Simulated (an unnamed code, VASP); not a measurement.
# Cross-check of TaSe2 (2H-TaSe2 monolayer) between VASP and the unnamed code

Aim: how closely do two programs agree when they are given the same cell, functional and k mesh? Of the first pair: The structure shown is the start of the unnamed-code relaxation below; VASP solves that cell, so the two are compared at the walk's first step.

Calculated with the unnamed code; plane waves, with VASP 6.6.1 beside it; PBE with D3(BJ).

**1. Set-up**

The cell holds 3 atoms: 2 Se and 1 Ta. Cell: a = 3.470 Å, b = 3.470 Å, c = 38.568 Å, α = 90.0°, β = 90.0°, γ = 120.0°. Vacuum lies along c.

**2. The unnamed code: relaxation, PBE with D3(BJ)**

The unnamed code runs on its default PAW (the set named soft_2) files.

The two programs are compared at the cell with which this relaxation starts, whose forces are those of its first step.

Input file input.yaml:

```yaml
crystal:
  lattice:
    - [3.47, 0.0, 0.0]
    - [-1.735, 3.0051081511, 0.0]
    - [0.0, 0.0, 38.5676871793]
  atoms:
    - { symbol: Se, position: [0.3333333333, 0.6666666667, 0.4511548727] }
    - { symbol: Ta, position: [0.0, 0.0, 0.5], spin: 1.0 }
    - { symbol: Se, position: [0.3333333333, 0.6666666667, 0.5488451273] }
  periodic: [true, true, false]
magnetization:
  spin_polarized: true
kpoints:
  mp_grid: { grid: [12, 12, 1] }
hamiltonian:
  xc: pbe
  dispersion: d3bj
scf:
  occupations: { method: fermi_dirac, width: 0.05 }
  convergence: { dr2_threshold: 1.0e-09 }
relax:
  f_tol: 0.004
  max_steps: 90
  cell: {}
output:
  write_potential: true
  write_density: true
  volumetric_format: npy
```

Command:

```
> dft run input.yaml --threads 2 --pin off --max-ram 3072MiB --backend cpu --events-out ev --progress --plain --runs-dir out
```

Numbers of over 12 decimals in the logs are rounded to 6 here.

What it wrote:

```text
Warning: relax.cell: scf.convergence.dr2_threshold = 1e-9 eV is looser than the 1.58270245258e-10 eV advised for a relaxation that steers and ends on the stress (1e-10 eV for each atom of the cell: 3, times the square of relax.cell.stress_2d_tol = 0.05 N/m over 13.8 Å (the atoms' height at the walk's start and 5 Å past either face), 3.632e-2 GPa, over a crystal's default 0.05). What an SCF threshold leaves in a stress goes as its square root, and in the free energy as the threshold itself, and one threshold admits the most on a small cell: [figures from the program's tests cut] Set scf.convergence.dr2_threshold to 1.58270245258e-10 eV or tighter. [rest of the remark cut]
Engine: dft, aarch64-unknown-linux-gnu
Pseudopotentials: kind: paw
Pseudopotential: Se, paw, valence charge 16, recommended cutoff 420 eV (normal), Se.paw
Pseudopotential: Ta, paw, valence charge 13, recommended cutoff 420 eV (normal), Ta.paw
Functional definition: PBE
  parameter kappa = 0.804
  parameter beta = 0.066725
  exchange = pbe_x(kappa = kappa, mu = beta*pi^2/3)
  correlation = pbe_c(beta = beta)
Crystal: 3 atoms, lattice volume = 402.173 Å³
Basis set: ecut = 420 eV, 7803 PW (Γ), exchange–correlation on 48×48×540 points (8 copies of the dense FFT grid, shifted against one another)
Bands: 28, of which v1, the nominal top of the filled ones, is band 23 counted from 1 (22 counted from 0)
Symmetry: 12 space group operations
Space group: P-6m2 (ITA 187), of the structure as read, at distance tolerance 7.4e-5 Å
Magnetic group: BNS 187.209 (UNI 1439), of the structure as read, at distance tolerance 7.4e-5 Å
k-points: 19 of 144 (time reversal used)
Non-local potential: Se, projectors of the file, l = 0: 2, l = 1: 2, l = 2: 3, l = 3: 1
Non-local potential: Ta, projectors of the file, l = 0: 3, l = 1: 2, l = 2: 2, l = 3: 1
PAW form: soft (Blöchl's): semilocal exchange-correlation on the pseudo side does not see the compensation charge
PAW one-centre angular grid: Se, 590 points (default); XC on 64 Gauss nodes
PAW one-centre angular grid: Ta, 590 points (default); XC on 64 Gauss nodes
Initial density: superposition of atomic densities (neutral atoms: chi_scale 0, normalization atom)
Starting moments: Σ|m| = 1 μB on 1 of 3 sites
Initial wavefunctions: pseudopotential atomic-orbital guess
Functional: x = pbe(κ = 0.804, μ = 0.219515), c = pbe(β = 0.066725)
iter 1 solved again at ethr=2.96e-3 eV; its pass at ethr=3.10e-3 eV (dr2=1.33e0 eV) is discarded
SCF iter   1: F=—  HF=-20873.559080 eV  |F-HF|=—  |Δ(HF+E_count)|=         —  Δρ=8.51e-3 (↑8.51e-3 ↓7.05e-3)  dr2=1.32e0  dr2_m=2.45e-2  M=0.738 μB ∫|m|=0.830 μB  β_m=0.30  ethr=2.96e-3  ⟨swp⟩=2.0  Hψ=8378  notcnv=0
Mixer restart at iter 1: flushing history
preconditioner: auto → LDOS  [metal: Δε(μ)=0.112 eV  Ē_g=8.279 eV  σ=0.050 eV  W_gap=0.50  n_scr=22 (ndim 8)  ℏωp=7.6 eV  f_vac=0.797  D(μ)=1.24/eV (n_scr^D=8)]
spin=Collinear: LDOS preconditioning applied to the charge; magnetization (m = ρ↑ − ρ↓) channel mixes plain (no charge-response kernel on spin).
SCF iter   2: F=—  HF=-20873.300795 eV  |F-HF|=—  |Δ(HF+E_count)|=   2.58e-1  Δρ=5.50e-3 (↑5.50e-3 ↓4.64e-3)  dr2=4.57e-1  dr2_m=1.27e-2  M=0.737 μB ∫|m|=0.816 μB  β_m=0.48  ethr=2.93e-3  ⟨swp⟩=3.0  Hψ=1761  notcnv=0
SCF iter   3: F=—  HF=-20873.199779 eV  |F-HF|=—  |Δ(HF+E_count)|=   1.01e-1  Δρ=1.71e-3 (↑1.70e-3 ↓1.71e-3)  dr2=3.68e-2  dr2_m=1.93e-3  M=0.729 μB ∫|m|=0.775 μB  β_m=0.51  ethr=1.01e-3  ⟨swp⟩=3.6  Hψ=1982  notcnv=0  defer=15
SCF iter   4: F=—  HF=-20873.202437 eV  |F-HF|=—  |Δ(HF+E_count)|=         —  Δρ=7.69e-4 (↑7.69e-4 ↓7.53e-4)  dr2=1.58e-3  dr2_m=1.37e-3  M=0.691 μB ∫|m|=0.716 μB  β_m=0.51  ethr=8.17e-5  ⟨swp⟩=3.2  Hψ=2148  notcnv=0  defer=20
SCF iter   5: F=—  HF=-20873.203753 eV  |F-HF|=—  |Δ(HF+E_count)|=   1.32e-3  Δρ=4.14e-4 (↑3.61e-4 ↓4.14e-4)  dr2=2.64e-4  dr2_m=4.13e-4  M=0.690 μB ∫|m|=0.711 μB  β_m=0.76  ethr=3.51e-6  ⟨swp⟩=3.1  Hψ=2085  notcnv=0  defer=25
SCF iter   6: F=—  HF=-20873.204423 eV  |F-HF|=—  |Δ(HF+E_count)|=   6.69e-4  Δρ=9.65e-5 (↑8.66e-5 ↓9.65e-5)  dr2=2.35e-5  dr2_m=2.85e-5  M=0.684 μB ∫|m|=0.700 μB  β_m=0.81  ethr=5.86e-7  ⟨swp⟩=3.1  Hψ=2123  notcnv=0  defer=26
SCF iter   7: F=—  HF=-20873.204453 eV  |F-HF|=—  |Δ(HF+E_count)|=   3.02e-5  Δρ=3.84e-5 (↑3.42e-5 ↓3.84e-5)  dr2=5.68e-6  dr2_m=4.47e-6  M=0.680 μB ∫|m|=0.694 μB  β_m=0.91  ethr=5.22e-8  ⟨swp⟩=4.1  Hψ=2562  notcnv=0  defer=26
[...]
relax step   5: F+E_penalty+E_count = -20873.80531116 eV  Δ(F+E_penalty+E_count) = -1.146e-6 eV  max|allowed force component| = 1.058e-4 eV/Å  Δτ_max = 0.0006 Å  P = -0.003 N/m  Ω = 394.562 Å³  energy of the carried Pulay correction = +1.708e-4 eV  fix = [c, alpha, beta]  reactions: c -0.000 N/m  (6 SCF iters, accepted)
Initial wavefunctions: pseudopotential atomic-orbital guess (no wavefunctions were taken with the density)
iter 1 solved again at ethr=3.76e-7 eV; its pass at ethr=3.10e-3 eV (dr2=1.69e-4 eV) is discarded
SCF iter   1: F=—  HF=-20873.805192 eV  |F-HF|=—  |Δ(HF+E_count)|=         —  Δρ=4.42e-6 (↑4.40e-6 ↓4.42e-6)  dr2=3.98e-8  dr2_m=5.89e-11  M=-0.000 μB ∫|m|=0.000 μB  β_m=0.65  ethr=3.76e-7  ⟨swp⟩=6.9  Hψ=11242  notcnv=0
eigensolver tolerance schedule: the retry pair's looser diagonalisation over-reported the residual by 4252.53 of it (diagonalisation noise at 1.07 of the residual, at the tolerance the schedule requests for it); recorded, not acted on — ethr = c·dr2/N_el stays at c = 1.0e-1
spin=Collinear: Resta preconditioning applied to the charge; magnetization (m = ρ↑ − ρ↓) channel mixes plain (no charge-response kernel on spin).
SCF iter   2: F=—  HF=-20873.805124 eV  |F-HF|=—  |Δ(HF+E_count)|=   6.80e-5  Δρ=1.73e-6 (↑1.73e-6 ↓1.73e-6)  dr2=1.65e-8  dr2_m=4.01e-11  M=-0.000 μB ∫|m|=0.000 μB  β_m=0.48  ethr=8.84e-11  ⟨swp⟩=5.4  Hψ=3463  notcnv=0
SCF iter   3: F=—  HF=-20873.805124 eV  |F-HF|=—  |Δ(HF+E_count)|=  8.00e-10  Δρ=9.94e-7 (↑9.71e-7 ↓9.94e-7)  dr2=2.55e-9  dr2_m=3.10e-11  M=-0.000 μB ∫|m|=0.000 μB  β_m=0.53  ethr=3.67e-11  ⟨swp⟩=2.8  Hψ=2103  notcnv=0
SCF iter   4: F=—  HF=-20873.805124 eV  |F-HF|=—  |Δ(HF+E_count)|=   3.16e-9  Δρ=3.88e-7 (↑3.71e-7 ↓3.88e-7)  dr2=2.94e-10  dr2_m=2.06e-11  M=-0.000 μB ∫|m|=0.000 μB  β_m=0.61  ethr=5.66e-12  ⟨swp⟩=3.5  Hψ=2002  notcnv=0
SCF iter   5: F=-20873.805124 eV  HF=-20873.805124 eV  |F-HF|=7.28e-11  |Δ(HF+E_count)|=  6.69e-10  Δρ=1.10e-7 (↑7.83e-8 ↓1.10e-7)  dr2=2.65e-10  dr2_m=6.18e-12  M=-0.000 μB ∫|m|=0.000 μB  ethr=1.00e-12  ⟨swp⟩=11.9  Hψ=7959  notcnv=0
the starting moments were not kept: the SCF closed with an absolute magnetisation of 2.6e-5 μB, where they sum to 1 μB in size (1 site). That is at most 0.1 of that sum. Measured as dr2_m measures the in/out step, that magnetisation stands 9.1e-11 eV from none, at or under the dr2_threshold of 1.0e-9 eV: it is no larger than a step whose dr2_m would equal this threshold.
SCF 6 converged in 5 iterations: F = -20873.805124 eV  dr2 = 2.65e-10
relax step   6: F+E_penalty+E_count = -20873.80512435 eV  Δ(F+E_penalty+E_count) = +1.868e-4 eV  max|allowed force component| = 1.768e-4 eV/Å  Δτ_max = 0.0000 Å  P = -0.002 N/m  Ω = 394.562 Å³  fix = [c, alpha, beta]  reactions: c -0.000 N/m  stress off target by 2.23e-3 N/m on what of the cell is left free  SCF on the basis re-selected at this cell (its energy is not comparable with the rows above)  (5 SCF iters)
basis re-selected at this cell: Δ(F+E_penalty+E_count) = +1.868e-4 eV, ΔP = +0.001 N/m vs the last step (what re-selecting the basis moved, of the pressure what is left beyond the Pulay correction that the steps carried, after the strain that the cell walked since its last selection, with what the two solves' SCF thresholds leave and, on support functions, any second-order correction that the steps lacked; it is no m [...]
WARN: The input density's exchange-correlation potential varies sharply where the density is thin. Do not read a vacuum level from v_tot or v_xc, or from such a field of the output density. On a cell that repeats whose density bears no net charge and no dipole along the vacuum's axis use v_es (v_loc + v_h of the components); under efield.dipole_correction with no amplitude use v_es + v_field, which holds any external [...]
SCF converged after 5 iterations
Magnetization: -0.0000 μB (22.5000 up, 22.5000 down)
Absolute magnetization: 0.0000 μB (∫|ρ↑−ρ↓|, with the PAW one-centre terms)
Spin contamination: 0.0000 ħ² per cell (⟨S²⟩ above its minimum at these occupations)
Per-site moments (μB) at R_I (Å): [(-4.3311631880972447e-7, 1.072585), (-1.2628674353617552e-5, 1.072585), (-4.331163190194508e-7, 1.072585)]
Free energy (F): -20873.805124 eV
Harris-Foulkes:  -20873.805124 eV  (|F-HF|=7.28e-11)
Internal energy: -20873.785493 eV  (E = F + TS)
E sigma→0 (E₀):  -20873.795309 eV
Entropy (-TS):   -0.019631 eV (-6.544 meV/atom)
Fermi energy:    -5.350779 eV
--- Per-component energies (eV) ---
  E_band       = -1612.647612
  E_kinetic    = 603.753001
  E_local      = -147145.519950  (includes V_loc(G=0)·N_el)
  E_nonlocal   = -1177.449940
  E_hartree    = 73091.289934
  E_xc         = -427.545647
  E_vxc        = -401.256355  (∫ρ·V_xc dr)
  E_paw        = -12218.960598  (= ΣΔE_a)
  E_vpaw       = 325.244565  (= ΣTr[D̂ρ^β])
  E_aug_tail   = -0.000989  (compensation charges beyond the density's cutoff)
  E_ewald      = 66401.592818
  E_disp       = -0.944122  (pairwise vdW)
  E_smearing   = -0.019631  (= −TS)
  E_closure    = -0.000000  (closes the sum)
  Σ components = -20873.805124   (vs F -20873.805124, Δ=0.00e0)
--- Forces (eV/Å), atoms counted from 1 ---
  atom   1  Se     0.00000000    -0.00000000    -0.00017677
  atom   2  Ta     0.00000000    -0.00000000    -0.00000000
  atom   3  Se     0.00000000    -0.00000000     0.00017677
  max |Σ_I F_I| component: 5.44e-17 eV/Å
--- 2D stress c σ (N/m, compression-positive) ---
       -0.002232      -0.000000      -0.000000
        0.000000      -0.002232       0.000000
        0.000000       0.000000       0.000000
  P = ½ c Tr σ = -0.0022 N/m
--- Band table (eV; the first three rows and the last of 38) ---
  k-point 0 ↑: bands = [... 19 lower, -6.9916, -6.1691, -6.1691, -4.7106, -2.0965, -2.0965, -2.0073, -2.0073, ... 1 higher]
  k-point 1 ↑: bands = [... 19 lower, -7.1588, -6.3351, -6.1888, -4.7680, -2.3302, -2.2535, -2.0984, -1.9047, ... 1 higher]
  k-point 2 ↑: bands = [... 19 lower, -6.9442, -6.7227, -6.3655, -5.0169, -2.6740, -2.3173, -2.2909, -1.4640, ... 1 higher]
  k-point 18 ↓: bands = [... 19 lower, -8.6660, -8.1097, -7.1180, -4.6696, -3.1307, -1.6534, -1.1606, -0.0067, ... 1 higher]
  the weakly bound empty levels are not read free of the cell's end (no_gap_told)
--- Relaxed structure (5 steps of the walk, 5 accepted, 1 SCFs on fresh bases) ---
  F+E_penalty+E_count = -20873.80512435 eV   max|allowed force component| = 1.768e-4 eV/Å   (the final SCF, on the basis selected at the relaxed cell)
  cell:  # Å, volume = 394.5621 Å³
    - [3.437008, 0.0, 0.0]
    - [-1.718504, 2.976536, 0.0]
    - [0.0, 0.0, 38.5676871793]
  atoms:
    - { symbol: Se, position: [0.333333, 0.666667, 0.456433] }
    - { symbol: Ta, position: [0, -2.8783559898885975e-17, 0.5] }
    - { symbol: Se, position: [0.333333, 0.666667, 0.543567] }
```

Wall time 2.7 min (2 threads of Arm Neoverse V1, shared host); peak memory 0.79 GiB.

(Continued in part 2 of 2.)

[Lines on the potential files, build, host, timing and source positions are cut from VASP's logs without a mark.]

[Logs are printed without paths, hosts, clocks, repeated set-up lines and the standing remarks that a program may print on its own settings, such as how far it seeks lower states.]

[Hosts, paths, dates, database ids (printed as entryN), source tags and the programs' standing remarks are cut or masked in the printed files.]

[VASP runs that did not converge can be left out without a line of their own.]
